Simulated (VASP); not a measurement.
# Settings for Al₂O₃: relaxation of the cell

Al₂O₃, Cmc2_1 (no. 36), 10 atoms in the cell. PBE; PAW potentials Al, O (PBE set). VASP 6.6.1. The cell is changed on purpose: volume scaled by 1.06.

Wanted: cell volume within 0.2 %; lattice lengths within 0.1 %; bond lengths within 0.005 Å.

What the run is for: cell; Accuracy asked: standard.

The series start from Plane-wave cutoff (eV): 600; k-point mesh: 4 × 4 × 4; Relaxation passes: 2; Ionic threshold (EDIFFG): -0.005; Electronic threshold (eV): 1e-6; Precision mode (PREC): Accurate; Relaxation algorithm: IBRION=2 POTIM=0.5. Each series keeps the choices made before it, and each single choice may use up half of a tolerance.

## Plane-wave cutoff (eV)

| Plane-wave cutoff (eV) | Cell volume (Å³) | Lattice lengths, largest deviation against the largest value | Bond lengths, largest deviation (Å) | Time (s) |
|---|---|---|---|---|
| 400 | 129.3 | 1.6 % | 0.0359 | 178 |
| 460 | 134.7 | 0.23 % | 0.0061 | 100 |
| 520 | 135.5 | 0.026 % | 0.0007 | 153 |
| 600 | 135.2 | 0.11 % | 0.0031 | 194 |
| 700 | 135.2 | 0.1 % | 0.0029 | 247 |
| 840 (reference) | 135.6 | 0 % | 0.0000 | 370 |

## k-point mesh

| k-point mesh | Cell volume (Å³) | Lattice lengths, largest deviation against the largest value | Bond lengths, largest deviation (Å) | Time (s) |
|---|---|---|---|---|
| 2 × 2 × 2 | 135.5 | 0.017 % | 0.0010 | 109 |
| 3 × 3 × 3 | 135.6 | 0.0014 % | 0.0001 | 156 |
| 4 × 4 × 4 | 135.6 | 0.0043 % | 0.0003 | 370 |
| 5 × 5 × 5 | 135.6 | 0.00018 % | 0.0000 | 465 |
| 6 × 6 × 6 (reference) | 135.6 | 0 % | 0.0000 | 653 |

## Relaxation passes

| Relaxation passes | Cell volume (Å³) | Lattice lengths, largest deviation against the largest value | Bond lengths, largest deviation (Å) | Time (s) |
|---|---|---|---|---|
| 1 | 135.5 | 0 % | 0.0000 | 94 |
| 2 | 135.5 | 0 % | 0.0000 | 109 |
| 3 (reference) | 135.5 | 0 % | 0.0000 | 108 |

## Ionic threshold (EDIFFG)

| Ionic threshold (EDIFFG) | Cell volume (Å³) | Lattice lengths, largest deviation against the largest value | Bond lengths, largest deviation (Å) | Time (s) |
|---|---|---|---|---|
| -0.05 | 135.3 | 0.15 % | 0.0025 | 43 |
| -0.02 | 135.2 | 0.15 % | 0.0006 | 48 |
| -0.01 | 135.5 | 0.01 % | 0.0003 | 76 |
| -0.005 | 135.5 | 0.0041 % | 0.0002 | 94 |
| -0.002 (reference) | 135.6 | 0 % | 0.0000 | 77 |

## Electronic threshold (eV)

| Electronic threshold (eV) | Cell volume (Å³) | Lattice lengths, largest deviation against the largest value | Bond lengths, largest deviation (Å) | Time (s) |
|---|---|---|---|---|
| 0.0001 | 135.5 | 0.014 % | 0.0010 | 61 |
| 1e-5 | 135.5 | 0.014 % | 0.0007 | 78 |
| 1e-6 | 135.5 | 0.028 % | 0.0009 | 76 |
| 1e-7 (reference) | 135.5 | 0 % | 0.0000 | 94 |

## Precision mode (PREC)

| Precision mode (PREC) | Cell volume (Å³) | Lattice lengths, largest deviation against the largest value | Bond lengths, largest deviation (Å) | Time (s) |
|---|---|---|---|---|
| Normal | 135.5 | 0.003 % | 0.0000 | 40 |
| Accurate (reference) | 135.5 | 0 % | 0.0000 | 61 |

## Relaxation algorithm

| Relaxation algorithm | Cell volume (Å³) | Lattice lengths, largest deviation against the largest value | Bond lengths, largest deviation (Å) | Time (s) |
|---|---|---|---|---|
| IBRION=2 POTIM=0.5 | 135.5 | 0 % | 0.0000 | 40 |
| IBRION=2 POTIM=0.2 | 135.5 | 0.02 % | 0.0012 | 42 |
| IBRION=1 POTIM=0.5 | 135.4 | 0.058 % | 0.0012 | 27 |
| IBRION=1 POTIM=0.2 | 135.4 | 0.062 % | 0.0019 | 28 |

## Question

The rows run from the loosest to the tightest. For each series: choose the loosest value from which every tighter one stays within half of the tolerance; for a choice without an order, such as the algorithm, keep the first row unless others stay within half of the tolerance and are at least 30 % faster, and then take the fastest.

## Answer

- Plane-wave cutoff (eV): 840, the tightest run, since the next looser one already misses (convergence isn't shown beyond it)
- k-point mesh: 2 × 2 × 2
- Relaxation passes: 1
- Ionic threshold (EDIFFG): -0.01
- Electronic threshold (eV): 0.0001
- Precision mode (PREC): Normal
- Relaxation algorithm: IBRION=2 POTIM=0.5

## All choices together

| Input | Cell volume (Å³) | Lattice lengths, largest deviation against the largest value | Bond lengths, largest deviation (Å) | Time (s) |
|---|---|---|---|---|
| the program's defaults (naive) | 130.9 | 1.2 % | 0.0332 | 20 |
| chosen settings | 135.5 | 0.064 % | 0.0013 | 40 |
| reference settings throughout | 135.6 | 0 % | 0.0000 | 828 |

The chosen settings stay within the tolerance of the reference run, but the reference itself isn't shown to be converged in: Plane-wave cutoff (eV).

Values of the reference run: Lattice lengths: 5.617, 5.617, 4.988 Å.

## The input

INCAR.step1:
```
SYSTEM = Al2O3
ALGO = Normal
EDIFF = 1E-4
EDIFFG = -0.01
EFERMI = MIDGAP
ENCUT = 840
GGA = PE
GGA_COMPAT = .FALSE.
IBRION = 2
ISIF = 3
ISMEAR = 0
KPAR = 2
LASPH = .TRUE.
LCHARG = .FALSE.
LREAL = .FALSE.
LWAVE = .FALSE.
NELM = 120
NELMIN = 4
NSW = 80
POTIM = 0.5
PREC = Normal
SIGMA = 0.03
```

INCAR.step2, as INCAR.step1 but for:
```
- EDIFFG = -0.01
- IBRION = 2
- ISIF = 3
- NELMIN = 4
- NSW = 80
- POTIM = 0.5
+ ISIF = 2
```

KPOINTS:
```
Automatic mesh
0
Gamma
  2 2 2
  0 0 0
```

POSCAR.step1:
```
Al2O3
1.0
    4.9303973788     -2.8061463227      0.0000000000
    4.9303973788      2.8061463227      0.0000000000
    0.0000000000      0.0000000000      5.0211169199
Al O
4 6
Direct
    0.0076710200      0.3286367800      0.9317722300
    0.6713632200      0.9923289800      0.9317722300
    0.3286367800      0.0076710200      0.4317722300
    0.9923289800      0.6713632200      0.4317722300
    0.2191017900      0.7808982100      0.4891512000
    0.1010628700      0.3411639900      0.5875221700
    0.6588360100      0.8989371300      0.5875221700
    0.3411639900      0.1010628700      0.0875221700
    0.8989371300      0.6588360100      0.0875221700
    0.7808982100      0.2191017900      0.9891512000
```

Commands (each step's output is kept before the next begins):
```
cat potpaw_PBE.64/Al/POTCAR potpaw_PBE.64/O/POTCAR > POTCAR
cp INCAR.step1 INCAR
cp POSCAR.step1 POSCAR
mpirun -np 8 vasp_std > vasp.out
cp CONTCAR POSCAR
cp INCAR.step2 INCAR
mpirun -np 8 vasp_std > vasp.out
```

The chosen input took VASP 6.6.1 40 s on 8 cores (Intel Xeon 6975P-C (Granite Rapids)), a shared host.

## An input that fails: cell relaxed at a low cutoff

It runs to its end, but against the starting run it is off by 34 % in the cell volume, 11 % in the lattice lengths, 0.3251 Å in the bond lengths.

Changed tags against the starting input:
```
(all steps)
- PREC = Accurate
- NELM = 120
- ENCUT = 600
+ PREC = Low
+ NELM = 81
+ ENCUT = 280
```
